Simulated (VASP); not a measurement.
Computed with PBE GGA, VASP's PBE PAW potentials (set 64) (plane waves; VASP).

VASP ran on this input.

File POSCAR:
```
Bi
1
    8.3316400000    -4.5500000000     0.0000000000
    8.3316400000     4.5500000000     0.0000000000
    5.8468340000     0.0000000000     7.4788540000
Bi
16
Direct
  0.1170000000   0.1170000000   0.1170000000
  0.1170000000   0.1170000000   0.6170000000
  0.1170000000   0.6170000000   0.1170000000
  0.1170000000   0.6170000000   0.6170000000
  0.6170000000   0.1170000000   0.1170000000
  0.6170000000   0.1170000000   0.6170000000
  0.6170000000   0.6170000000   0.1170000000
  0.6170000000   0.6170000000   0.6170000000
  0.3830000000   0.3830000000   0.3830000000
  0.3830000000   0.3830000000   0.8830000000
  0.3830000000   0.8830000000   0.3830000000
  0.3830000000   0.8830000000   0.8830000000
  0.8830000000   0.3830000000   0.3830000000
  0.8830000000   0.3830000000   0.8830000000
  0.8830000000   0.8830000000   0.3830000000
  0.8830000000   0.8830000000   0.8830000000
```

**INCAR**
```
SYSTEM = Bi
PREC = Normal
ENCUT = 300
EDIFF = 1E-5
NELM = 100
ALGO = Fast
LREAL = Auto
ISMEAR = -1
SIGMA = 0.0689
GGA = PE
LWAVE = .FALSE.
LCHARG = .FALSE.
IBRION = 0
NSW = 50
POTIM = 1
ISYM = 0
TEBEG = 800
TEEND = 800
MDALGO = 2
SMASS = 1
ISIF = 2
NELMIN = 4
RANDOM_SEED = 459747 0 0
```

File KPOINTS:
```
Automatic mesh
0
Gamma
1 1 1
0 0 0
```

POTCAR, in this order: Bi_d (PBE.64 set). Program: vasp_gam.

What VASP printed:

OUTCAR:
```
 ion  position               nearest neighbor table
   1  0.117  0.117  0.117-  12 3.07  14 3.07  15 3.07  11 3.53  13 3.53  10 3.53
   2  0.117  0.117  0.617-  11 3.07  13 3.07  16 3.07  14 3.53  12 3.53   9 3.53
   3  0.117  0.617  0.117-  10 3.07  16 3.07  13 3.07  15 3.53   9 3.53  12 3.53
   4  0.117  0.617  0.617-   9 3.07  15 3.07  14 3.07  10 3.53  16 3.53  11 3.53
   5  0.617  0.117  0.117-  10 3.07  16 3.07  11 3.07  15 3.53   9 3.53  14 3.53
   6  0.617  0.117  0.617-   9 3.07  15 3.07  12 3.07  10 3.53  16 3.53  13 3.53
   7  0.617  0.617  0.117-  12 3.07  14 3.07   9 3.07  13 3.53  11 3.53  16 3.53
   8  0.617  0.617  0.617-  11 3.07  13 3.07  10 3.07  12 3.53  14 3.53  15 3.53
   9  0.383  0.383  0.383-   4 3.07   6 3.07   7 3.07   3 3.53   5 3.53   2 3.53
  10  0.383  0.383  0.883-   3 3.07   5 3.07   8 3.07   6 3.53   4 3.53   1 3.53
  11  0.383  0.883  0.383-   2 3.07   8 3.07   5 3.07   7 3.53   1 3.53   4 3.53
  12  0.383  0.883  0.883-   1 3.07   7 3.07   6 3.07   2 3.53   8 3.53   3 3.53
  13  0.883  0.383  0.383-   2 3.07   8 3.07   3 3.07   7 3.53   1 3.53   6 3.53
  14  0.883  0.383  0.883-   1 3.07   7 3.07   4 3.07   2 3.53   8 3.53   5 3.53
  15  0.883  0.883  0.383-   4 3.07   6 3.07   1 3.07   5 3.53   3 3.53   8 3.53
  16  0.883  0.883  0.883-   3 3.07   5 3.07   2 3.07   4 3.53   6 3.53   7 3.53
 Subroutine IBZKPT returns following result:
 Found      1 irreducible k-points:

 Following reciprocal coordinates:
            Coordinates               Weight
  0.000000  0.000000  0.000000      1.000000
   k-points           NKPTS =      1   k-points in BZ     NKDIM =      1   number of bands    NBANDS=    144
   number of dos      NEDOS =    301   number of ions     NIONS =     16
   total plane-waves  NPLWV =  64000
   dimension x,y,z NGX =    40 NGY =   40 NGZ =   40
   dimension x,y,z NGXF=    80 NGYF=   80 NGZF=   80
   ions per type =              16
   PREC   = normal    normal or accurate (medium, high low for compatibility)
   ISTART =      0    job   : 0-new  1-cont  2-samecut
   ICHARG =      2    charge: 1-file 2-atom 10-const
   ISPIN  =      1    spin polarized calculation?
   LNONCOLLINEAR =      F non collinear calculations
   LSORBIT =      F    spin-orbit coupling
   INIWAV =      1    electr: 0-lowe 1-rand  2-diag
   ENCUT  =  300.0 eV  22.05 Ry    4.70 a.u.  13.41 13.41 13.41*2*pi/ulx,y,z
   NELM   =    100;   NELMIN=  4; NELMDL= -5     # of ELM steps
   EDIFF  = 0.1E-04   stopping-criterion for ELM
   LREAL  =      T    real-space projection
...
```

**OSZICAR**
```
...
       N       E                     dE             d eps       ncg     rms          rms(c)
DAV:   1    -0.506710373233E+02   -0.69947E-01   -0.16849E-03   328   0.759E-01    0.563E-03
RMM:   2    -0.506711389283E+02   -0.10161E-03   -0.10245E-03   309   0.821E-02    0.348E-03
RMM:   3    -0.506711510036E+02   -0.12075E-04   -0.13701E-04   284   0.333E-02    0.169E-03
RMM:   4    -0.506711537883E+02   -0.27846E-05   -0.36858E-05   199   0.173E-02
     36 T=  1623. E= -.47262691E+02 F= -.50671154E+02 E0= -.50411627E+02  EK= 0.31466E+01 SP= 0.15E+00 SK= 0.11E+00
       N       E                     dE             d eps       ncg     rms          rms(c)
DAV:   1    -0.507395046663E+02   -0.68354E-01   -0.21085E-03   320   0.754E-01    0.598E-03
RMM:   2    -0.507395708613E+02   -0.66195E-04   -0.67928E-04   311   0.757E-02    0.350E-03
RMM:   3    -0.507395804401E+02   -0.95787E-05   -0.99107E-05   273   0.295E-02    0.223E-03
RMM:   4    -0.507395828881E+02   -0.24480E-05   -0.26877E-05   186   0.162E-02
     37 T=  1641. E= -.47262738E+02 F= -.50739583E+02 E0= -.50481399E+02  EK= 0.31826E+01 SP= 0.16E+00 SK= 0.13E+00
       N       E                     dE             d eps       ncg     rms          rms(c)
DAV:   1    -0.508061147043E+02   -0.66534E-01   -0.11158E-03   304   0.753E-01    0.602E-03
RMM:   2    -0.508061830872E+02   -0.68383E-04   -0.69557E-04   310   0.687E-02    0.347E-03
RMM:   3    -0.508061900712E+02   -0.69840E-05   -0.77583E-05   261   0.276E-02    0.179E-03
RMM:   4    -0.508061916813E+02   -0.16101E-05   -0.20456E-05   178   0.145E-02
     38 T=  1658. E= -.47262758E+02 F= -.50806192E+02 E0= -.50549444E+02  EK= 0.32141E+01 SP= 0.18E+00 SK= 0.15E+00
       N       E                     dE             d eps       ncg     rms          rms(c)
DAV:   1    -0.508707299962E+02   -0.64540E-01   -0.23029E-03   352   0.755E-01    0.481E-03
RMM:   2    -0.508708030239E+02   -0.73028E-04   -0.74458E-04   310   0.808E-02    0.328E-03
RMM:   3    -0.508708132409E+02   -0.10217E-04   -0.11009E-04   287   0.303E-02    0.144E-03
RMM:   4    -0.508708156178E+02   -0.23769E-05   -0.30493E-05   193   0.165E-02
     39 T=  1672. E= -.47262790E+02 F= -.50870816E+02 E0= -.50615588E+02  EK= 0.32411E+01 SP= 0.20E+00 SK= 0.17E+00
       N       E                     dE             d eps       ncg     rms          rms(c)
DAV:   1    -0.509331549732E+02   -0.62342E-01   -0.14072E-03   336   0.762E-01    0.565E-03
RMM:   2    -0.509332372844E+02   -0.82311E-04   -0.83069E-04   312   0.768E-02    0.350E-03
RMM:   3    -0.509332448940E+02   -0.76096E-05   -0.90077E-05   264   0.305E-02    0.163E-03
RMM:   4    -0.509332471433E+02   -0.22493E-05   -0.26446E-05   190   0.151E-02
     40 T=  1683. E= -.47262808E+02 F= -.50933247E+02 E0= -.50679624E+02  EK= 0.32632E+01 SP= 0.22E+00 SK= 0.19E+00
       N       E                     dE             d eps       ncg     rms          rms(c)
DAV:   1    -0.509933277915E+02   -0.60083E-01   -0.16025E-03   336   0.761E-01    0.618E-03
RMM:   2    -0.509933827506E+02   -0.54959E-04   -0.56972E-04   309   0.738E-02    0.260E-03
RMM:   3    -0.509933897268E+02   -0.69762E-05   -0.75799E-05   251   0.259E-02    0.153E-03
RMM:   4    -0.509933917545E+02   -0.20277E-05   -0.22224E-05   182   0.147E-02
     41 T=  1692. E= -.47262816E+02 F= -.50993392E+02 E0= -.50741448E+02  EK= 0.32804E+01 SP= 0.24E+00 SK= 0.21E+00
       N       E                     dE             d eps       ncg     rms          rms(c)
DAV:   1    -0.510510658074E+02   -0.57676E-01   -0.85017E-04   272   0.764E-01    0.540E-03
RMM:   2    -0.510511034632E+02   -0.37656E-04   -0.38498E-04   310   0.629E-02    0.307E-03
RMM:   3    -0.510511076326E+02   -0.41694E-05   -0.53296E-05   241   0.219E-02    0.124E-03
RMM:   4    -0.510511084161E+02   -0.78347E-06   -0.11963E-05   169   0.122E-02
     42 T=  1698. E= -.47262807E+02 F= -.51051108E+02 E0= -.50800927E+02  EK= 0.32926E+01 SP= 0.26E+00 SK= 0.24E+00
       N       E                     dE             d eps       ncg     rms          rms(c)
DAV:   1    -0.511062082184E+02   -0.55101E-01   -0.76369E-04   288   0.761E-01    0.525E-03
RMM:   2    -0.511062486274E+02   -0.40409E-04   -0.41836E-04   310   0.596E-02    0.281E-03
RMM:   3    -0.511062532864E+02   -0.46590E-05   -0.50716E-05   226   0.220E-02    0.125E-03
RMM:   4    -0.511062542964E+02   -0.10100E-05   -0.13459E-05   173   0.122E-02
     43 T=  1702. E= -.47262768E+02 F= -.51106254E+02 E0= -.50857904E+02  EK= 0.32996E+01 SP= 0.28E+00 SK= 0.26E+00
       N       E                     dE             d eps       ncg     rms          rms(c)
DAV:   1    -0.511587019728E+02   -0.52449E-01   -0.15768E-03   296   0.759E-01    0.564E-03
RMM:   2    -0.511587517854E+02   -0.49813E-04   -0.50667E-04   310   0.695E-02    0.284E-03
RMM:   3    -0.511587573104E+02   -0.55250E-05   -0.66598E-05   257   0.250E-02    0.133E-03
RMM:   4    -0.511587590218E+02   -0.17114E-05   -0.19734E-05   182   0.136E-02
     44 T=  1703. E= -.47262768E+02 F= -.51158759E+02 E0= -.50912302E+02  EK= 0.33014E+01 SP= 0.31E+00 SK= 0.29E+00
       N       E                     dE             d eps       ncg     rms          rms(c)
DAV:   1    -0.512083973563E+02   -0.49640E-01   -0.14419E-03   312   0.760E-01    0.540E-03
RMM:   2    -0.512084429826E+02   -0.45626E-04   -0.47214E-04   306   0.675E-02    0.267E-03
RMM:   3    -0.512084484129E+02   -0.54303E-05   -0.60657E-05   235   0.237E-02    0.136E-03
RMM:   4    -0.512084501352E+02   -0.17223E-05   -0.20321E-05   180   0.138E-02
     45 T=  1701. E= -.47262776E+02 F= -.51208450E+02 E0= -.50963940E+02  EK= 0.32979E+01 SP= 0.33E+00 SK= 0.32E+00
       N       E                     dE             d eps       ncg     rms          rms(c)
DAV:   1    -0.512551909410E+02   -0.46743E-01   -0.15696E-03   328   0.759E-01    0.543E-03
RMM:   2    -0.512552526691E+02   -0.61728E-04   -0.62567E-04   310   0.771E-02    0.309E-03
RMM:   3    -0.512552605072E+02   -0.78381E-05   -0.86943E-05   267   0.275E-02    0.153E-03
RMM:   4    -0.512552627152E+02   -0.22080E-05   -0.24600E-05   192   0.150E-02
     46 T=  1696. E= -.47262789E+02 F= -.51255263E+02 E0= -.51012750E+02  EK= 0.32892E+01 SP= 0.36E+00 SK= 0.35E+00
       N       E                     dE             d eps       ncg     rms          rms(c)
DAV:   1    -0.512991258644E+02   -0.43865E-01   -0.12832E-03   376   0.756E-01    0.497E-03
RMM:   2    -0.512991773608E+02   -0.51496E-04   -0.52856E-04   311   0.724E-02    0.293E-03
RMM:   3    -0.512991845421E+02   -0.71813E-05   -0.77579E-05   246   0.254E-02    0.145E-03
RMM:   4    -0.512991862888E+02   -0.17467E-05   -0.19963E-05   182   0.141E-02
     47 T=  1689. E= -.47262802E+02 F= -.51299186E+02 E0= -.51058709E+02  EK= 0.32754E+01 SP= 0.38E+00 SK= 0.38E+00
       N       E                     dE             d eps       ncg     rms          rms(c)
DAV:   1    -0.513401190994E+02   -0.40935E-01   -0.13260E-03   344   0.753E-01    0.548E-03
RMM:   2    -0.513401746523E+02   -0.55553E-04   -0.56490E-04   313   0.718E-02    0.293E-03
RMM:   3    -0.513401827625E+02   -0.81102E-05   -0.85671E-05   256   0.255E-02    0.141E-03
RMM:   4    -0.513401846116E+02   -0.18491E-05   -0.21232E-05   187   0.139E-02
     48 T=  1680. E= -.47262791E+02 F= -.51340185E+02 E0= -.51101778E+02  EK= 0.32565E+01 SP= 0.41E+00 SK= 0.41E+00
       N       E                     dE             d eps       ncg     rms          rms(c)
DAV:   1    -0.513781624054E+02   -0.37980E-01   -0.64492E-04   280   0.756E-01    0.522E-03
RMM:   2    -0.513781975202E+02   -0.35115E-04   -0.36709E-04   309   0.603E-02    0.286E-03
RMM:   3    -0.513782016745E+02   -0.41543E-05   -0.46710E-05   228   0.212E-02    0.134E-03
RMM:   4    -0.513782026873E+02   -0.10128E-05   -0.12309E-05   177   0.123E-02
     49 T=  1667. E= -.47262759E+02 F= -.51378203E+02 E0= -.51141891E+02  EK= 0.32326E+01 SP= 0.44E+00 SK= 0.44E+00
       N       E                     dE             d eps       ncg     rms          rms(c)
DAV:   1    -0.514131587525E+02   -0.34957E-01   -0.65875E-04   312   0.749E-01    0.509E-03
RMM:   2    -0.514131955389E+02   -0.36786E-04   -0.37743E-04   308   0.593E-02    0.290E-03
RMM:   3    -0.514131996956E+02   -0.41568E-05   -0.49150E-05   233   0.205E-02    0.131E-03
RMM:   4    -0.514132006264E+02   -0.93073E-06   -0.11184E-05   173   0.112E-02
     50 T=  1652. E= -.47262701E+02 F= -.51413201E+02 E0= -.51178999E+02  EK= 0.32040E+01 SP= 0.47E+00 SK= 0.47E+00
```

OUTCAR:
```
------------------------ aborting loop because EDIFF is reached ----------------------------------------
  FORCE on cell =-STRESS in cart. coord.  units (eV):
  Direction    XX          YY          ZZ          XY          YZ          ZX
  --------------------------------------------------------------------------------------
  Total       26.9611325     32.8041270     32.2541666      1.3615990      1.5726779     -3.6644080
  in kB       76.1801406     92.6898381     91.1358950      3.8472718      4.4436865    -10.3539835
  external PRESSURE =      86.6686246 kB  Pullay stress =       0.0000000 kB
  kinetic pressure (ideal gas correction) =      6.06 kB
  total pressure  =     92.73 kB
  Total+kin.    90.578      94.375      93.247       5.002       4.249      -7.404
  volume of cell :      567.03
      direct lattice vectors                 reciprocal lattice vectors
     8.331640000 -4.550000000  0.000000000     0.060012194 -0.109890110 -0.046916458
     8.331640000  4.550000000  0.000000000     0.060012194  0.109890110 -0.046916458
     5.846834000  0.000000000  7.478854000     0.000000000  0.000000000  0.133710325
 POSITION                                       TOTAL-FORCE (eV/Angst)
 -----------------------------------------------------------------------------------
      2.36967      0.08852      0.78684        -0.664371     -0.265576      0.689531
      5.34393     -0.18021      4.64164        -0.452355     -0.006309     -0.457418
      6.83935      2.27563      0.85506        -1.065419      0.372306     -0.476875
      9.61339      2.27770      4.62272        -0.242194     -0.828577     -0.040052
      6.57952     -2.28813      0.89790        -0.492229      0.824396     -0.498321
      9.58469     -2.23757      4.54721        -0.372722     -0.439837     -0.283105
     11.00804     -0.04576      0.80315        -0.707700     -0.066312      0.199651
     13.88698     -0.02602      4.56962        -0.806770      0.537649     -0.939948
      8.76999     -0.03094      2.84703         0.930273      0.458787     -0.128456
     11.68607      0.10418      6.57984         0.615248     -0.394308      0.802343
     12.74572      2.34710      2.78933         0.436020     -0.367152      0.539053
     15.88736      2.29010      6.64911         0.560925     -0.311101      0.147802
     12.92327     -2.34801      2.88178         0.969630     -0.325228      0.328052
     15.94495     -2.19205      6.63862        -0.060634      0.727972     -0.441383
     16.98460     -0.07610      3.06661         0.583708      0.685579     -0.060277
     19.91339      0.04157      6.65437         0.786061     -0.586825      0.624547
 -----------------------------------------------------------------------------------
    total drift:                                0.017469      0.015464      0.005143
  FREE ENERGIE OF THE ION-ELECTRON SYSTEM (eV)
  ---------------------------------------------------
  free  energy   TOTEN  =       -51.4132006264 eV

  energy  without entropy=      -50.9447976494  energy(sigma->0) =      -51.17899914
  ENERGY OF THE ELECTRON-ION-THERMOSTAT SYSTEM (eV)
  ---------------------------------------------------
% ion-electron   TOTEN  =       -51.413201  see above
  kinetic energy EKIN   =         3.204004
  kin. lattice  EKIN_LAT=         0.000000  (temperature 1652.48 K)
  nose potential ES     =         0.472918
  nose kinetic   EPS    =         0.473578
  ---------------------------------------------------
  total energy   ETOTAL =       -47.262701 eV
```
(Selected blocks of OUTCAR.)

### CONTCAR
```
Bi
   1.00000000000000
     8.3316400000000002   -4.5499999999999998    0.0000000000000000
     8.3316400000000002    4.5499999999999998    0.0000000000000000
     5.8468340000000003    0.0000000000000000    7.4788540000000001
  Bi
    16
Direct
     0.0955653638278132    0.1150212730129563    0.1052088901915853
     0.1227343976198544    0.0831288675404865    0.6206347617095682
     0.1202592335830688    0.6203970728315117    0.1143302145511250
     0.1097428342373878    0.6103351913420043    0.6181052399232053
     0.6041682624405882    0.1012814868973944    0.1200584489214947
     0.6077464158304170    0.1159729221687087    0.6080084375928333
     0.6279644872289131    0.6179068888285972    0.1073894799429574
     0.6218575320862832    0.6161377761548031    0.6110054345151712
     0.3961338562368855    0.3893335706861347    0.3806778978125687
     0.3811557794306519    0.4040525918102859    0.8797922918695957
     0.3761096377026262    0.8919566345358928    0.3729623903603220
     0.3898227368039821    0.8931418850181143    0.8890552172138508
     0.8983736026939600    0.3823276600396279    0.3853236184049846
     0.8863158615927251    0.4045458319707412    0.8876523756373996
     0.8837715919287402    0.8670455484306228    0.4100371633743705
     0.8782784067561030    0.8874147987321178    0.8897581379789685
```

A cell of 16 atoms sampled at Γ alone is far from converged in k-points. The large pressure (86.67 kB at the last step) and the large forces on the starting structure are artefacts of that sampling, not properties of bismuth. Those forces heat the ions from the 800 K set to a peak of 1703 K, and the 50 steps are not equilibrated. At this cut-off the stress also carries a Pulay error, which pulls relaxed volumes low and so cannot explain the high pressure.

The cell is a supercell, built from Bi (a7). Its lattice is the typed one, not relaxed at this level.
